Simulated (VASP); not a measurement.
Calculation: exact exchange on PBE orbitals, VASP's PBE PAW potentials (set 64) (plane waves; VASP).

VASP ran on this input.

### POSCAR
```
InP
1
    0.0000000000     2.9350000000     2.9350000000
    2.9350000000     0.0000000000     2.9350000000
    2.9350000000     2.9350000000     0.0000000000
In P
1 1
Direct
  0.0000000000   0.0000000000   0.0000000000
  0.2500000000   0.2500000000   0.2500000000
```

KPOINTS:
```
Automatic mesh
0
Gamma
4 4 4
0 0 0
```

INCAR:
```
# general
SYSTEM   = InP
PREC     = Normal
ENCUT    = 500
LREAL    = .False.
LASPH    = .True.
ISYM     = 3

# electronic loop
EDIFF    = 1E-8
NELM     = 1
ALGO     = Eigenval

# smearing
ISMEAR   = 0
SIGMA    = 0.01

# functional
GGA      = PE
AGGAC    = 0.0
ALDAC    = 0.0
LHFCALC  = .True.
AEXX     = 1.0
PRECFOCK = Normal

# output
LWAVE    = .False.
LCHARG   = .False.
```

POTCAR, in this order: In_d_GW P_GW (PBE.64 set). Program: vasp_std. Read from the step before: WAVECAR.

Output

### OSZICAR
```
       N       E                     dE             d eps       ncg     rms          rms(c)
EIG:   1    -0.154318220216E+02   -0.15432E+02    0.00000E+00     0   0.000E+00
   1 F= -.15431822E+02 E0= -.15431822E+02  d E =-.140595E-61
```

File OUTCAR:
```
------------------------ aborting loop because EDIFF is reached ----------------------------------------
  volume of cell :       50.57
      direct lattice vectors                 reciprocal lattice vectors
     0.000000000  2.935000000  2.935000000    -0.170357751  0.170357751  0.170357751
     2.935000000  0.000000000  2.935000000     0.170357751 -0.170357751  0.170357751
     2.935000000  2.935000000  0.000000000     0.170357751  0.170357751 -0.170357751
  FREE ENERGIE OF THE ION-ELECTRON SYSTEM (eV)
  ---------------------------------------------------
  free  energy   TOTEN  =       -15.4318220216 eV

  energy  without entropy=      -15.4318220216  energy(sigma->0) =      -15.43182202

  exchange ACFDT corr.  =         0.00000000  see jH, gK, PRB 81, 115126
```
(Selected blocks of OUTCAR.)

The energy is the Hartree–Fock energy on PBE orbitals and holds no correlation energy.

The compound is InP in the zinc blende structure. The cell was not relaxed at this level. The k-mesh is coarse (spacing up to 0.46 per Å, 2π included), so the numbers may not be converged in it.
